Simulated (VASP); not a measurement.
# GeCl2 (P1) in VASP: single point with PBE

Aim: the single point of GeCl2 with PBE.

Everything below comes from runs of VASP 6.6.1. Logs are shortened: lines on timing, memory, paths and dates and some standing lists are left out, and cuts for length are marked.

## Step 1: Starting point

The typed cell holds 3 atoms: a = 3.687 Å, b = 3.677 Å, c = 5.963 Å, α = 90.25°, β = 90.45°, γ = 58.73°.

The cell was built by a generator and needn't be a form met in nature.

## Step 2: Single point, PBE

Input file INCAR:

```
SYSTEM = GeCl2
  ALGO = Normal
  EDIFF = 1E-7
  ENCUT = 520
  GGA = PE
  ISIF = 2
  ISMEAR = -1
  LASPH = .True.
  LCHARG = .False.
  LREAL = .False.
  LWAVE = .False.
  NBANDS = 21
  NELM = 100
  PREC = Accurate
  SIGMA = 0.1
```

Input file KPOINTS:

```
Automatic mesh
0
Gamma
  6 6 3
  0 0.5 0.5
```

Input file POSCAR:

```
GeCl2
1.0
    1.8103480000      3.2115780000     -0.0144260000
   -1.8010060000      3.2061840000     -0.0080220000
   -0.0103730000     -0.0209930000      5.9629910000
Ge Cl
1 2
Direct
    0.0091170000      0.0708670000      0.0281620000
    0.3218590000      0.3014140000      0.2387290000
    0.3644480000      0.3718100000      0.7576700000
```

Potentials or basis: VASP PAW PBE potentials, release 64 (Ge_d, Cl).

Started as:

```bash
$ cat potpaw_PBE.64/Ge_d/POTCAR potpaw_PBE.64/Cl/POTCAR > POTCAR
$ mpirun -np 1 vasp_std > vasp.out
```

OUTCAR:

```text
SYSTEM = GeCl2
   EDIFF = 1E-7
   ENCUT = 520
   GGA = PE
   ISIF = 2
   ISMEAR = -1
   LASPH = .True.
   LREAL = .False.
   NELM = 100
   PREC = Accurate

 ion  position               nearest neighbor table
   1  0.009  0.071  0.028-   2 2.15   2 2.55   3 2.59   3 2.66   3 2.73   2 2.74
   2  0.322  0.301  0.239-   1 2.15   1 2.55   1 2.74
   3  0.364  0.372  0.758-   1 2.59   1 2.66   1 2.73

  LATTYP: Found a triclinic cell.
 ALAT       =     3.6867060149
 B/A-ratio  =     0.9795637872
 C/A-ratio  =     1.6174430376
 COS(alpha) =     0.0035180811
 COS(beta)  =     0.0078339604
 COS(gamma) =     0.4923543079

  Lattice vectors:

 A1 = (   1.8103480000,   3.2115780000,  -0.0144260000)
 A2 = (   3.6113540000,   0.0053940000,  -0.0064040000)
 A3 = (   0.0103730000,   0.0209930000,  -5.9629910000)

Analysis of symmetry for initial positions (statically):
=====================================================================
 Subroutine PRICEL returns:
 Original cell was already a primitive cell.

 Routine SETGRP: Setting up the symmetry group for a
 triclinic supercell.

 Subroutine GETGRP returns: Found  1 space group operations
 (whereof  1 operations were pure point group operations)
 out of a pool of  2 trial point group operations.

The static configuration has the point symmetry C_1 .

Analysis of symmetry for dynamics (positions and initial velocities):
=====================================================================
 Subroutine PRICEL returns:
 Original cell was already a primitive cell.

 Routine SETGRP: Setting up the symmetry group for a
 triclinic supercell.

 Subroutine GETGRP returns: Found  1 space group operations
 (whereof  1 operations were pure point group operations)
 out of a pool of  2 trial point group operations.

The dynamic configuration has the point symmetry C_1 .

 Subroutine INISYM returns: Found  1 space group operations
 (whereof  1 operations are pure point group operations),
 and found     1 'primitive' translations

----------------------------------------------------------------------------------------

                                     Primitive cell

  volume of cell :      69.1003
[... 83 lines left out ...]
   ISTART =      0    job   : 0-new  1-cont  2-samecut
   ICHARG =      2    charge: 1-file 2-atom 10-const
   ISPIN  =      1    spin polarized calculation?
   LNONCOLLINEAR =      F non collinear calculations
   LSORBIT =      F    spin-orbit coupling
   LASPH  =      T    aspherical Exc in radial PAW
   ENCUT  =  520.0 eV  38.22 Ry    6.18 a.u.   6.85  6.84 11.09*2*pi/ulx,y,z
   NELM   =    100;   NELMIN=  2; NELMDL= -5     # of ELM steps
   EDIFF  = 0.1E-06   stopping-criterion for ELM
   LREAL  =      F    real-space projection
   EDIFFG = 0.1E-05   stopping-criterion for IOM
   NSW    =      0    number of steps for IOM
   IBRION =     -1    ionic relax: 0-MD 1-quasi-New 2-CG
   NFREE  =      0    steps in history (QN), initial steepest desc. (CG)
   ISIF   =      2    stress and relaxation
   ISYM   =      2    0-nonsym 1-usesym 2-fastsym
   POTIM  = 0.5000    time-step for ionic-motion
   TEBEG  =    0.0;   TEEND  =   0.0 temperature during run
   PSTRESS=    0.0 pullay stress
   NELECT =      28.0000    total number of electrons
   NUPDOWN=      -1.0000    fix difference up-down
   EMIN   =  10.00;   EMAX   =-10.00  energy-range for DOS
   EFERMI =   0.00;   METHOD = LEGACY
   ISMEAR =    -1;   SIGMA  =   0.10  broadening in eV -4-tet -1-fermi 0-gaus
   EFERMI_NEDOS =   21; number of points for ismear=-14 and -15
   IALGO  =     38    algorithm
   IMIX   =      4    mixing-type and parameters
     AMIX     =   0.40;   BMIX     =  1.00
     AMIX_MAG =   1.60;   BMIX_MAG =  1.00
  volume/ion in A,a.u.               =      23.03       155.44
  Fermi-wavevector in a.u.,A,eV,Ry     =   1.211437  2.289284 19.967627  1.467579
  Thomas-Fermi vector in A             =   2.346952
   LORBIT       =      0    0 simple, 1 ext, 2 COOP (PROOUT), +10 PAW based schemes
   GGA     = PE    functional components
   LHFCALC =     F    Hartree Fock is set to
   AEXX    =    0.0000 exact exchange contribution
   IVDW    =     0    specifies the selected vdW correction
   LEPSILON=     F    determine dielectric tensor
   LRPA    =     F    only Hartree local field effects (RPA)
 non-spin polarized calculation
  energy-cutoff  :      520.00
  volume of cell :       69.10
 maximum number of plane-waves:      1872
   NGX = 13   NGY = 13   NGZ = 23

 number of electron      27.9999997 magnetization

 Free energy of the ion-electron system (eV)
  ---------------------------------------------------
  ext. energy  EPLUGINS =         0.00000000
  ---------------------------------------------------
  free energy    TOTEN  =        -8.95759567 eV

  energy without entropy =       -8.95757468  energy(sigma->0) =       -8.95758518

 E-fermi :   3.9870     XC(G=0):  -8.9846

 val. band max:        2.9929976876   @ k =  -0.3333   0.4167   0.5000
 cond. band min:       4.9583510568   @ k =  -0.0000  -0.4167   0.1667
 fundamental gap:      1.9653533692
 Fermi energy:         3.9870268729

 k-point     1 :       0.0000    0.0833    0.1667
  band No.  band energies     occupation
      1     -21.3772      2.00000
      2     -21.3500      2.00000
      3     -21.3388      2.00000
      4     -21.3258      2.00000
      5     -21.3130      2.00000
      6     -13.9019      2.00000
[... 565 lines left out ...]
     20      12.4124      0.00000
     21      13.2668      0.00000

 [... further k-points ...]

------------------------ aborting loop because EDIFF is reached ----------------------------------------

  FORCE on cell =-STRESS in cart. coord.  units (eV):
  Direction    XX          YY          ZZ          XY          YZ          ZX
  --------------------------------------------------------------------------------------
  -------------------------------------------------------------------------------------
  Total        4.5197311      6.7676919      8.6378444      0.6392716      2.9754007      0.2096291
  in kB      104.7955820    156.9173470    200.2791564     14.8223066     68.9883627      4.8605122
  external PRESSURE =     153.9973618 kB  Pullay stress =       0.0000000 kB

 VOLUME and BASIS-vectors are now :
 -----------------------------------------------------------------------------
  energy-cutoff  :      520.00
  volume of cell :       69.10
      direct lattice vectors                 reciprocal lattice vectors
     1.810348000  3.211578000 -0.014426000     0.276674139  0.155418415  0.001028450
    -1.801006000  3.206184000 -0.008022000    -0.277137667  0.156221210  0.000067886
    -0.010373000 -0.020993000  5.962991000     0.000296513  0.000586161  0.167703654

 POSITION                                       TOTAL-FORCE (eV/Angst)
 -----------------------------------------------------------------------------------
     -0.11142      0.25590      0.16723         0.317280     -1.531886     -2.574611
      0.03735      1.99505      1.41648        -0.084408      1.765458      3.537657
     -0.01771      2.34664      4.50974        -0.232872     -0.233572     -0.963046
 -----------------------------------------------------------------------------------
    total drift:                               -0.000105      0.000185     -0.000299

  FREE ENERGIE OF THE ION-ELECTRON SYSTEM (eV)
  ---------------------------------------------------
  free  energy   TOTEN  =        -8.9575956719 eV

  energy  without entropy=       -8.9575746843  energy(sigma->0) =       -8.95758518
```

OSZICAR:

```text
N       E                     dE             d eps       ncg     rms          rms(c)
DAV:   1     0.246050112545E+03    0.24605E+03   -0.12422E+04  2632   0.243E+03
DAV:   2     0.237307412005E+02   -0.22232E+03   -0.21101E+03  2578   0.591E+02
DAV:   3    -0.803684242374E+01   -0.31768E+02   -0.31448E+02  2702   0.134E+02
DAV:   4    -0.936618984583E+01   -0.13293E+01   -0.13276E+01  2768   0.321E+01
DAV:   5    -0.940364266673E+01   -0.37453E-01   -0.37449E-01  2922   0.550E+00    0.103E+01
DAV:   6    -0.897909963591E+01    0.42454E+00   -0.10322E+00  3240   0.664E+00    0.637E+00
DAV:   7    -0.896011867302E+01    0.18981E-01   -0.37263E-01  2784   0.341E+00    0.206E+00
DAV:   8    -0.895808032421E+01    0.20383E-02   -0.67403E-02  2991   0.216E+00    0.322E-01
DAV:   9    -0.895744397449E+01    0.63635E-03   -0.95120E-03  3159   0.772E-01    0.135E-01
DAV:  10    -0.895756552575E+01   -0.12155E-03   -0.12207E-03  2558   0.215E-01    0.508E-02
DAV:  11    -0.895758420933E+01   -0.18684E-04   -0.11681E-04  2793   0.779E-02    0.172E-02
DAV:  12    -0.895759197333E+01   -0.77640E-05   -0.12336E-05  2553   0.254E-02    0.693E-03
DAV:  13    -0.895759564239E+01   -0.36691E-05   -0.54973E-06  2708   0.137E-02    0.211E-03
DAV:  14    -0.895759567191E+01   -0.29523E-07   -0.47554E-07  2783   0.466E-03
   1 F= -.89575957E+01 E0= -.89575852E+01  d E =-.209877E-04
```

stdout:

```text
POSCAR found type information on POSCAR GeCl
 POSCAR found :  2 types and       3 ions
 scaLAPACK will be used
 LDA part: xc-table for (Slater+PW92), standard interpolation
 POSCAR, INCAR and KPOINTS ok, starting setup
 FFT: planning ... GRIDC
 FFT: planning ... GRID_SOFT
 FFT: planning ... GRID
 WAVECAR not read
 entering main loop
```

Run time: 43 s. Hardware: 1 thread of Intel Xeon Platinum 8559C (Emerald Rapids), shared host; peak memory 0.22 GiB.

What came out:

- Free energy: -8.9576 eV
- Pressure: 15.4 GPa
- Largest force: 3.955 eV/Å
- Band gap on the k mesh: 1.97 eV, indirect (least direct gap 2.71 eV)

Forces in eV/Å, atoms in the order of the input:
```
Ge   0.317 -1.532 -2.575
Cl  -0.084  1.765  3.538
Cl  -0.233 -0.234 -0.963
```

Caveat: so large a pressure means that the cell lies far from this level's equilibrium, or that cutoff or potentials fall short; forces of over 1 eV/Å show positions far from the minimum, so gaps and moduli don't describe the material at rest. A hybrid or GW would open this gap; PBE tends to underestimate it.
